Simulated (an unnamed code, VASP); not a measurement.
## AlBSb2: VASP beside the unnamed code

Contents of INCAR:

```
  PREC = Accurate
  ENCUT = 520
  EDIFF = 1E-6
  ISMEAR = -1
  SIGMA = 0.02
  LREAL = False
  LASPH = True
  NELM = 100
  ALGO = Normal
  ISIF = 2
  LWAVE = False
  LCHARG = False
  GGA = PE
  NBANDS = 16
```

The input KPOINTS:

```
Automatic mesh
0
Gamma
  8 8 8
```

File POSCAR:

```
AlBSb2
1.0
    2.0351800968      1.1750117768      6.7555684082
   -2.0351800968      1.1750117768      6.7555684082
    0.0000000000     -2.3500235535      6.7555684082
B Al Sb
1 1 2
Direct
    0.9985247746     -0.0014752254     -0.0014752254
    0.4993141293      0.4993141293      0.4993141293
    0.3668779811      0.3668779811      0.3668779811
    0.8852831148      0.8852831148      0.8852831148
```

Input for the unnamed code:

```yaml
crystal:
  lattice:
    - [2.0351800968, 1.1750117768, 6.7555684082]
    - [-2.0351800968, 1.1750117768, 6.7555684082]
    - [0.0, -2.3500235535, 6.7555684082]
  atoms:
    - { symbol: B, position: [0.9985247746, -0.0014752254, -0.0014752254] }
    - { symbol: Al, position: [0.4993141293, 0.4993141293, 0.4993141293] }
    - { symbol: Sb, position: [0.3668779811, 0.3668779811, 0.3668779811] }
    - { symbol: Sb, position: [0.8852831148, 0.8852831148, 0.8852831148] }
kpoints:
  mp_grid: { grid: [8, 8, 8] }
  band_path:
    path:
      - [0.0, 0.0, 0.0]
      - [-0.5, -0.5, -0.5]
      - [-0.5, -0.1864375758, -0.8135624242]
      - [-0.1864375758, 0.1864375758, -0.5]
      - [0.0, 0.0, -0.5]
      - [0.0, 0.3432187879, -0.3432187879]
      - [-0.3432187879, 0.0, -0.6567812121]
      - [-0.5, 0.0, -0.5]
      - [0.149251, 0.149251, 0.149251]
    npoints: 1
hamiltonian:
  xc: pbe
scf:
  occupations: { method: fermi_dirac, width: 0.02 }
  n_extra_bands: 5
output:
  forces: true
  stress: true
  eigenvalues: true
```

Change from the starting cell: biaxial_xy strain +1.0%.

Alike in both runs: task single point; functional PBE; k mesh 8 × 8 × 8; occupations fermi-dirac, width 0.02 eV; no spin polarisation.

|  | VASP | unnamed code |
| --- | --- | --- |
| version | VASP 6.6.1 | unnamed code |
| potentials or method | VASP PAW PBE potentials, release 64 (B, Al, Sb) | plane waves, PAW |
| plane-wave cutoff (eV) | 520 | 420 |
| valence electrons in the cell | 16 | 36 |

The unnamed code gave:

```
pressure (GPa)                                  : 0.0
largest component of the traceless stress (GPa) : 0.71
rms of the force components (eV/Å)              : 0.053
```

Task: What did VASP give for the same quantities?

Result: Pressure (GPa): 0.2; largest component of the traceless stress (GPa): 0.75; rms of the force components (eV/Å): 0.060.

Atom by atom the forces differ by 0.013 eV/Å (rms over components). With one functional, cell and mesh, what is left measures potentials, basis and numerics. The two sets of potentials don't hold the same shells in valence.

The runs have no spin-orbit coupling, so splittings on Sb are missing.

Cost of the runs:

|  | VASP | unnamed code |
| --- | --- | --- |
| wall time | not given | 3.8 s |
| run on | 1 core | 4 threads |
| processor | Intel Xeon Platinum 8488C (Sapphire Rapids) | not recorded |
| launch command | `mpirun -np 1 vasp_std > vasp.out` | `dft run input.yaml --threads 4 --pin off --max-ram 3686MiB --backend cpu --events-out ev --progress --plain --runs-dir out` |

Each run was timed once on a shared host, so it is rough. A run may also have computed things that aren't shown. The unnamed code was a development build. These times show the scale of the cost.
